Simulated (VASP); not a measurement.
# NaLiH2 (CuAu-ordered zincblende type (invented)) (P-4m2) in VASP: single point with HSE06

Aim: the single point of NaLiH2 (CuAu-ordered zincblende type (invented)) with HSE06.

Everything below comes from runs of VASP 6.6.1. Logs are shortened: lines on timing, memory, paths and dates and some standing lists are left out, and cuts for length are marked.

**1. The cell of the first run**

Symmetry: P-4m2, No. 115, tetragonal system. The conventional cell has a = 3.374 Å, b = 3.374 Å, c = 4.756 Å, α = 90.00°, β = 90.00°, γ = 90.00°. Li (site symmetry -4m2) has 4 H at 1.95 Å within 2.6 Å. Na (site symmetry -4m2) has 4 H at 2.19 Å within 2.9 Å. Within 2.6 Å of H (site symmetry 2mm) lie 2 Li at 1.95 Å and 2 Na at 2.19 Å.

**2. Single point, HSE06**

Input file POSCAR:

```
NaLiH2
1.0
    3.3735419452      0.0000000000      0.0000000000
    0.0000000000      3.3735419452      0.0000000000
    0.0000000000      0.0000000000      4.7562576518
Li Na H
1 1 2
Direct
    0.0000000000      0.0000000000      0.0000000000
    0.5000000000      0.5000000000      0.5000000000
    0.0000000000      0.5000000000      0.2051501332
    0.5000000000      0.0000000000      0.7948498668
```

Input file INCAR.step1:

```
PREC = Accurate ; ENCUT = 520
EDIFF = 1E-5 ; ISMEAR = 0
SIGMA = 0.01 ; LREAL = F
LASPH = T ; NELM = 80
ALGO = Normal ; ISIF = 2
LWAVE = T ; GGA = PE
NBANDS = 14 ; LUSENCCL = F
```

Input file INCAR.step2:

```
PREC = Accurate ; ENCUT = 520
EDIFF = 1E-7 ; ISMEAR = 0
SIGMA = 0.01 ; LREAL = F
LASPH = T ; NELM = 80
ALGO = Normal ; ISIF = 2
LWAVE = F ; LCHARG = T
GGA = PE ; LHFCALC = T
HFSCREEN = 0.2079 ; PRECFOCK = Normal
LELF = T ; LVHAR = T
ISTART = 1 ; NBANDS = 14
LUSENCCL = F
```

Input file KPOINTS:

```
Automatic mesh
0
Gamma
  6 6 4
```

Potentials or basis: VASP PAW PBE potentials, release 64 (Li_sv, Na_pv, H).

Command:

```console
$ cat potpaw_PBE.64/Li_sv/POTCAR potpaw_PBE.64/Na_pv/POTCAR potpaw_PBE.64/H/POTCAR > POTCAR
$ cp INCAR.step1 INCAR
$ mpirun -np 1 vasp_std > vasp.out
$ cp INCAR.step2 INCAR
$ mpirun -np 1 vasp_std > vasp.out
```

OUTCAR:

```text
PREC = Accurate
   ENCUT = 520
   EDIFF = 1E-7
   ISMEAR = 0
   LREAL = F
   LASPH = T
   NELM = 80
   ISIF = 2
   GGA = PE
   LHFCALC = T
   HFSCREEN = 0.2079
   PRECFOCK = Normal
   ISTART = 1

 ion  position               nearest neighbor table
   1  0.000  0.000  0.000-
   2  0.500  0.500  0.500-
   3  0.000  0.500  0.205-
   4  0.500  0.000  0.795-

  LATTYP: Found a simple tetragonal cell.
 ALAT       =     3.3735419452
 C/A-ratio  =     1.4098706135

  Lattice vectors:

 A1 = (   3.3735419452,   0.0000000000,   0.0000000000)
 A2 = (   0.0000000000,   3.3735419452,   0.0000000000)
 A3 = (   0.0000000000,   0.0000000000,   4.7562576518)

Analysis of symmetry for initial positions (statically):
=====================================================================
 Subroutine PRICEL returns:
 Original cell was already a primitive cell.

 Routine SETGRP: Setting up the symmetry group for a
 simple tetragonal supercell.

 Subroutine GETGRP returns: Found  8 space group operations
 (whereof  8 operations were pure point group operations)
 out of a pool of 16 trial point group operations.

The static configuration has the point symmetry D_2d.

Analysis of symmetry for dynamics (positions and initial velocities):
=====================================================================
 Subroutine PRICEL returns:
 Original cell was already a primitive cell.

 Routine SETGRP: Setting up the symmetry group for a
 simple tetragonal supercell.

 Subroutine GETGRP returns: Found  8 space group operations
 (whereof  8 operations were pure point group operations)
 out of a pool of 16 trial point group operations.

The dynamic configuration has the point symmetry D_2d.

 Subroutine INISYM returns: Found  8 space group operations
 (whereof  8 operations are pure point group operations),
 and found     1 'primitive' translations

----------------------------------------------------------------------------------------

                                     Primitive cell

  volume of cell :      54.1299

  direct lattice vectors                    reciprocal lattice vectors
     3.373541945  0.000000000  0.000000000     0.296424356  0.000000000  0.000000000
     0.000000000  3.373541945  0.000000000     0.000000000  0.296424356  0.000000000
     0.000000000  0.000000000  4.756257652     0.000000000  0.000000000  0.210249333

  length of vectors
     3.373541945  3.373541945  4.756257652     0.296424356  0.296424356  0.210249333

  position of ions in fractional coordinates (direct lattice)
     0.000000000  0.000000000  0.000000000
     0.500000000  0.500000000  0.500000000
     0.000000000  0.500000000  0.205150133
     0.500000000  0.000000000  0.794849867

  ion indices of the primitive-cell ions
   primitive index   ion index
                 1           1
                 2           2
                 3           3
                 4           4

----------------------------------------------------------------------------------------

 KPOINTS: Automatic mesh

Automatic generation of k-mesh.
 Grid dimensions read from file:
 generate k-points for:    6    6    4

 Generating k-lattice:

  Cartesian coordinates                     Fractional coordinates (reciprocal lattice)
     0.049404059  0.000000000  0.000000000     0.166666667  0.000000000  0.000000000
     0.000000000  0.049404059  0.000000000     0.000000000  0.166666667  0.000000000
     0.000000000  0.000000000  0.052562333     0.000000000  0.000000000  0.250000000

  Length of vectors
     0.049404059  0.049404059  0.052562333

  Shift w.r.t. Gamma in fractional coordinates (k-lattice)
     0.000000000  0.000000000  0.000000000

 Subroutine IBZKPT returns following result:
 ===========================================

 Found     30 irreducible k-points:

 Following reciprocal coordinates:
            Coordinates               Weight
  0.000000  0.000000  0.000000      1.000000
  0.166667  0.000000  0.000000      4.000000
  0.333333  0.000000  0.000000      4.000000
  0.500000  0.000000  0.000000      2.000000
  0.166667  0.166667  0.000000      4.000000
  0.333333  0.166667  0.000000      8.000000
[... 16 lines left out ...]
  0.333333  0.000000  0.500000      4.000000
  0.500000  0.000000  0.500000      2.000000
 [... further k-points ...]
   k-points           NKPTS =     30   k-points in BZ     NKDIM =    144   number of bands    NBANDS=     14
   number of dos      NEDOS =    301   number of ions     NIONS =      4
   total plane-waves  NPLWV =  28224
   dimension x,y,z NGX =    28 NGY =   28 NGZ =   36
   dimension x,y,z NGXF=    56 NGYF=   56 NGZF=   72
   ions per type =               1   1   2
   NGX,Y,Z   is equivalent  to a cutoff of  13.80, 13.80, 12.58 a.u.
   NGXF,Y,Z  is equivalent  to a cutoff of  27.60, 27.60, 25.17 a.u.
 SYSTEM =  unknown system
   PREC   = accura    normal or accurate (medium, high low for compatibility)
   ISTART =      1    job   : 0-new  1-cont  2-samecut
   ICHARG =      0    charge: 1-file 2-atom 10-const
   ISPIN  =      1    spin polarized calculation?
   LNONCOLLINEAR =      F non collinear calculations
   LSORBIT =      F    spin-orbit coupling
   LASPH  =      T    aspherical Exc in radial PAW
   ENCUT  =  520.0 eV  38.22 Ry    6.18 a.u.   6.27  6.27  8.84*2*pi/ulx,y,z
   NELM   =     80;   NELMIN=  2; NELMDL=  0     # of ELM steps
   EDIFF  = 0.1E-06   stopping-criterion for ELM
   LREAL  =      F    real-space projection
   EDIFFG = 0.1E-05   stopping-criterion for IOM
   NSW    =      0    number of steps for IOM
   IBRION =     -1    ionic relax: 0-MD 1-quasi-New 2-CG
   NFREE  =      0    steps in history (QN), initial steepest desc. (CG)
   ISIF   =      2    stress and relaxation
   ISYM   =      3    0-nonsym 1-usesym 2-fastsym
   POTIM  = 0.5000    time-step for ionic-motion
   TEBEG  =    0.0;   TEEND  =   0.0 temperature during run
   PSTRESS=    0.0 pullay stress
   NELECT =      12.0000    total number of electrons
   NUPDOWN=      -1.0000    fix difference up-down
   EMIN   =  10.00;   EMAX   =-10.00  energy-range for DOS
   EFERMI =   0.00;   METHOD = LEGACY
   ISMEAR =     0;   SIGMA  =   0.01  broadening in eV -4-tet -1-fermi 0-gaus
   EFERMI_NEDOS =   21; number of points for ismear=-14 and -15
   IALGO  =     38    algorithm
   IMIX   =      1    mixing-type and parameters
     AMIX     =   0.40;   BMIX     =  1.00
     AMIX_MAG =   1.60;   BMIX_MAG =  1.00
  volume/ion in A,a.u.               =      13.53        91.32
  Fermi-wavevector in a.u.,A,eV,Ry     =   0.990808  1.872355 13.356838  0.981700
  Thomas-Fermi vector in A             =   2.122504
   LORBIT       =      0    0 simple, 1 ext, 2 COOP (PROOUT), +10 PAW based schemes
   GGA     = PE    functional components
   LHFCALC =     T    Hartree Fock is set to
   PRECFOCK=normal    Normal, Fast or Accurate (Low or Medium for compatibility)
   ENCUT4O =  -1.0   cutoff for four orbital integrals eV
   NKREDX  =     1    reduce k-point grid by
   NKREDY  =     1    reduce k-point grid by
   NKREDZ  =     1    reduce k-point grid by
   AEXX    =    0.2500 exact exchange contribution
   HFSCREEN=    0.2079 screening length (either q_TF or 0.3 A-1)
   HFSCREENC=   0.2079 screening length for correlation (either q_TF or 0.3 A-1)
   ENCUTFOCK=  -1.0 apply spherical cutoff to Coloumb kernel
   IVDW    =     0    specifies the selected vdW correction
   LEPSILON=     F    determine dielectric tensor
   LRPA    =     F    only Hartree local field effects (RPA)
 non-spin polarized calculation
 Gauss-broadening in eV      SIGMA  =   0.01
  energy-cutoff  :      520.00
  volume of cell :       54.13
 maximum number of plane-waves:      1480
 NGX is ok and might be reduce to    28
  NGX = 20; NGY = 20; NGZ = 28

 number of electron      11.9999985 magnetization

 Free energy of the ion-electron system (eV)
  ---------------------------------------------------
  ext. energy  EPLUGINS =         0.00000000
  ---------------------------------------------------
  free energy    TOTEN  =       -12.21435075 eV

  energy without entropy =      -12.21435075  energy(sigma->0) =      -12.21435075

 E-fermi :  -2.2659     XC(G=0):  -6.1197

 val. band max:       -2.4532524495   @ k =   0.1667   0.1667   0.0000
 cond. band min:       2.1589035101   @ k =   0.5000   0.0000   0.5000
 fundamental gap:      4.6121559596
 Fermi energy:        -2.2659460380

 k-point     1 :       0.0000    0.0000    0.0000
  band No.  band energies     occupation
      1     -49.1843      2.00000
      2     -26.6423      2.00000
      3     -26.6423      2.00000
      4     -26.6280      2.00000
      5      -6.0880      2.00000
      6      -2.5306      2.00000
      7       4.1176      0.00000
      8       6.8929      0.00000
      9       8.5781      0.00000
     10       8.5781      0.00000
     11       9.5408      0.00000
     12      13.6085      0.00000
     13      14.2811      0.00000
     14      14.8027      0.00000

 k-point     2 :       0.1667    0.0000    0.0000
  band No.  band energies     occupation
      1     -49.1836      2.00000
      2     -26.6559      2.00000
      3     -26.6412      2.00000
      4     -26.6260      2.00000
      5      -5.7777      2.00000
      6      -2.4948      2.00000
      7       4.2100      0.00000
      8       5.4441      0.00000
      9       8.3106      0.00000
     10       8.8897      0.00000
     11      10.0416      0.00000
     12      12.1150      0.00000
     13      13.6295      0.00000
     14      14.9191      0.00000

 k-point     3 :       0.3333    0.0000    0.0000
  band No.  band energies     occupation
      1     -49.1821      2.00000
      2     -26.6830      2.00000
      3     -26.6390      2.00000
      4     -26.6220      2.00000
      5      -4.9093      2.00000
      6      -2.7221      2.00000
      7       3.5319      0.00000
      8       5.4964      0.00000
      9       6.3702      0.00000
     10       9.5673      0.00000
     11       9.7504      0.00000
     12      11.4275      0.00000
     13      13.4167      0.00000
     14      14.5918      0.00000

 k-point     4 :       0.5000    0.0000    0.0000
  band No.  band energies     occupation
      1     -49.1813      2.00000
      2     -26.6964      2.00000
      3     -26.6379      2.00000
      4     -26.6201      2.00000
      5      -3.8782      2.00000
      6      -3.5057      2.00000
      7       3.5847      0.00000
      8       4.6075      0.00000
      9       7.4046      0.00000
     10       7.5057      0.00000
     11      10.5021      0.00000
     12      12.5705      0.00000
     13      12.6716      0.00000
     14      13.3545      0.00000

 k-point     5 :       0.1667    0.1667    0.0000
  band No.  band energies     occupation
      1     -49.1828      2.00000
      2     -26.6552      2.00000
      3     -26.6542      2.00000
      4     -26.6239      2.00000
      5      -5.4758      2.00000
      6      -2.4533      2.00000
      7       4.4631      0.00000
      8       5.0133      0.00000
      9       7.3878      0.00000
     10       8.1144      0.00000
     11      11.3873      0.00000
[... 276 lines left out ...]
 k-point    22 :       0.1667    0.0000    0.5000
  band No.  band energies     occupation
      1     -49.1836      2.00000
      2     -26.6558      2.00000
      3     -26.6411      2.00000
      4     -26.6277      2.00000
      5      -4.6789      2.00000
      6      -4.1790      2.00000
      7       4.1449      0.00000
      8       6.1684      0.00000
      9       9.2294      0.00000
     10       9.4772      0.00000
     11      11.0400      0.00000
     12      11.8707      0.00000
     13      12.1692      0.00000
     14      12.9957      0.00000

 k-point    23 :       0.3333    0.0000    0.5000
  band No.  band energies     occupation
      1     -49.1820      2.00000
      2     -26.6828      2.00000
      3     -26.6390      2.00000
      4     -26.6236      2.00000
      5      -4.0592      2.00000
      6      -3.5723      2.00000
      7       2.5641      0.00000
      8       3.8731      0.00000
      9      10.0700      0.00000
     10      10.3833      0.00000
     11      11.5523      0.00000
     12      12.7600      0.00000
     13      12.9681      0.00000
     14      13.5545      0.00000

 k-point    24 :       0.5000    0.0000    0.5000
  band No.  band energies     occupation
      1     -49.1812      2.00000
      2     -26.6962      2.00000
      3     -26.6379      2.00000
      4     -26.6216      2.00000
      5      -3.5572      2.00000
      6      -3.3098      2.00000
      7       2.1589      0.00000
      8       2.4718      0.00000
      9      11.1762      0.00000
     10      11.3104      0.00000
     11      11.6501      0.00000
     12      12.8156      0.00000
     13      13.7592      0.00000
     14      13.8827      0.00000

 [... further k-points ...]
[... 5 lines left out ...]
  --------------------------------------------------------------------------------------
  -------------------------------------------------------------------------------------
  Total       -0.0900783     -0.0900783     -0.1011509      0.0000000      0.0000000     -0.0000000
  in kB       -2.6662032     -2.6662032     -2.9939374      0.0000000      0.0000000     -0.0000000
  external PRESSURE =      -2.7754479 kB  Pullay stress =       0.0000000 kB

 VOLUME and BASIS-vectors are now :
 -----------------------------------------------------------------------------
  energy-cutoff  :      520.00
  volume of cell :       54.13
      direct lattice vectors                 reciprocal lattice vectors
     3.373541945  0.000000000  0.000000000     0.296424356  0.000000000  0.000000000
     0.000000000  3.373541945  0.000000000     0.000000000  0.296424356  0.000000000
     0.000000000  0.000000000  4.756257652     0.000000000  0.000000000  0.210249333

 POSITION                                       TOTAL-FORCE (eV/Angst)
 -----------------------------------------------------------------------------------
      0.00000      0.00000      0.00000        -0.000000     -0.000000     -0.000000
      1.68677      1.68677      2.37813        -0.000000     -0.000000     -0.000000
      0.00000      1.68677      0.97575         0.000000      0.000000      0.012703
      1.68677      0.00000      3.78051        -0.000000     -0.000000     -0.012703
 -----------------------------------------------------------------------------------
    total drift:                                0.000000     -0.000000      0.000000

  FREE ENERGIE OF THE ION-ELECTRON SYSTEM (eV)
  ---------------------------------------------------
  free  energy   TOTEN  =       -12.2143507486 eV

  energy  without entropy=      -12.2143507486  energy(sigma->0) =      -12.21435075
```

Run time: 8.3 min. Hardware: 1 × NVIDIA H100 80GB with 1 thread of AMD EPYC 7R13 (Zen 3), shared host; peak memory 1.2 GiB.

What came out:

```yaml
Free_energy: -12.2144 eV
Largest_force: 0.013 eV/Å
Band_gap_on_the_k_mesh: 4.61 eV (least direct gap 5.47 eV)
```

Forces in eV/Å, atoms in the order of the input:
```
Li   0.000  0.000  0.000
Na   0.000  0.000  0.000
H    0.000  0.000  0.013
H    0.000  0.000 -0.013
```

Caveat: the cutoff is under 1.25 times the usual one of these potentials, so pressure, stress and relaxed cells hold a basis-set (Pulay) error; the PAW data sets were made with another functional, which shifts forces and pressure a little.
